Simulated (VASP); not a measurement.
Consider the following.

```yaml
crystal:
  lattice:
    - [0.00000, 2.23648, 2.23648]
    - [2.23648, 0.00000, 2.23648]
    - [2.23648, 2.23648, 0.00000]
  atoms:
    - { symbol: Nb, position: [0.00000, 0.00000, 0.00000] }
    - { symbol: N, position: [0.50000, 0.50000, 0.50000] }
```

Computed with vdW-DF2, VASP's PBE PAW potentials (set 64) (plane waves; VASP 6.6.1). Settings: 520 eV cut-off, 14×14×14 Γ-centred mesh, first-order Methfessel-Paxton smearing of 0.10 eV, potentials Nb_sv N.

Problem. Give the stress tensor in GPa (positive for a compressed cell).

Solution. 
```
8.47  0.00  0.00
0.00  8.47  0.00
0.00  0.00  8.47
```
The pressure is its mean diagonal, 8.47 GPa.

The compound is NbN in the rock salt structure, the cubic δ form, which competes with hexagonal ones. This cell is one point of a volume scan, at 0.97 of the reference volume. VASP warned that the highest band is occupied, so more bands are needed.
